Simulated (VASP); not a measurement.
OSZICAR of a VASP run on Tm (hcp):

**OSZICAR**
```
       N       E                     dE             d eps       ncg     rms          rms(c)
DAV:   1     0.671358596361E+02    0.67136E+02   -0.83633E+03  1984   0.131E+03
DAV:   2    -0.474168901336E+01   -0.71878E+02   -0.70898E+02  2036   0.409E+02
DAV:   3    -0.922749682773E+01   -0.44858E+01   -0.41473E+01  3223   0.636E+01
DAV:   4    -0.934966221854E+01   -0.12217E+00   -0.11941E+00  3125   0.866E+00
DAV:   5    -0.935118233644E+01   -0.15201E-02   -0.15193E-02  2784   0.863E-01    0.254E+01
DAV:   6    -0.934395241821E+01    0.72299E-02   -0.32672E-02  3181   0.217E+00    0.151E+01
DAV:   7    -0.935573240496E+01   -0.11780E-01   -0.56464E-02  3054   0.274E+00    0.381E-01
DAV:   8    -0.935540214134E+01    0.33026E-03   -0.27037E-03  2571   0.483E-01    0.102E-01
DAV:   9    -0.935539549975E+01    0.66416E-05   -0.24759E-04  3249   0.170E-01    0.265E-02
DAV:  10    -0.935539156151E+01    0.39382E-05   -0.16610E-05  2756   0.362E-02    0.247E-02
DAV:  11    -0.935539156918E+01   -0.76700E-08   -0.11081E-06  2575   0.121E-02    0.231E-03
DAV:  12    -0.935539162054E+01   -0.51361E-07   -0.93192E-08  1529   0.370E-03
   1 F= -.93553916E+01 E0= -.93543638E+01  d E =-.935539E+01
       N       E                     dE             d eps       ncg     rms          rms(c)
DAV:   1    -0.935674319168E+01   -0.13516E-02   -0.41873E-02  2136   0.162E+00    0.151E-01
DAV:   2    -0.935615261254E+01    0.59058E-03   -0.15930E-03  2908   0.528E-01    0.951E-02
DAV:   3    -0.935584815861E+01    0.30445E-03   -0.33313E-04  3012   0.177E-01    0.542E-02
DAV:   4    -0.935584727781E+01    0.88080E-06   -0.54272E-05  2881   0.621E-02    0.203E-02
DAV:   5    -0.935584660189E+01    0.67592E-06   -0.18682E-06  3147   0.152E-02    0.103E-03
DAV:   6    -0.935584657215E+01    0.29740E-07   -0.16840E-07  1466   0.364E-03
   2 F= -.93558466E+01 E0= -.93549483E+01  d E =-.454952E-03
       N       E                     dE             d eps       ncg     rms          rms(c)
DAV:   1    -0.935649753187E+01   -0.65093E-03   -0.25201E-02  2101   0.126E+00    0.118E-01
DAV:   2    -0.935613934003E+01    0.35819E-03   -0.96131E-04  2918   0.410E-01    0.740E-02
DAV:   3    -0.935595388861E+01    0.18545E-03   -0.20465E-04  3012   0.139E-01    0.417E-02
DAV:   4    -0.935595348907E+01    0.39954E-06   -0.33039E-05  2853   0.483E-02    0.158E-02
DAV:   5    -0.935595304104E+01    0.44803E-06   -0.11123E-06  3081   0.118E-02    0.880E-04
DAV:   6    -0.935595301675E+01    0.24294E-07   -0.10388E-07  1323   0.296E-03
   3 F= -.93559530E+01 E0= -.93551801E+01  d E =-.561396E-03
```

Question: Which electronic solver shows in the log?

Answer: It is blocked Davidson (ALGO = Normal, or the opening steps of other solvers). The INCAR had ALGO = Normal.

Question: Can the final energy be trusted as converged?

Answer: The run converged. It stopped with EDIFF = 1E-7, NELM = 100, NSW = 30 and EDIFFG = -0.01 after 3 ionic steps (AM05 GGA, plane waves, VASP's PBE PAW potentials (set 64)). The 4f electrons are frozen in the core of the lanthanide potential, so the 4f levels and their magnetism are missing.

The material is Tm metal in the hcp structure. This cell is one point of a volume scan, at 0.97 of the reference volume. Symmetry was kept, so distortions that lower it aren't found.
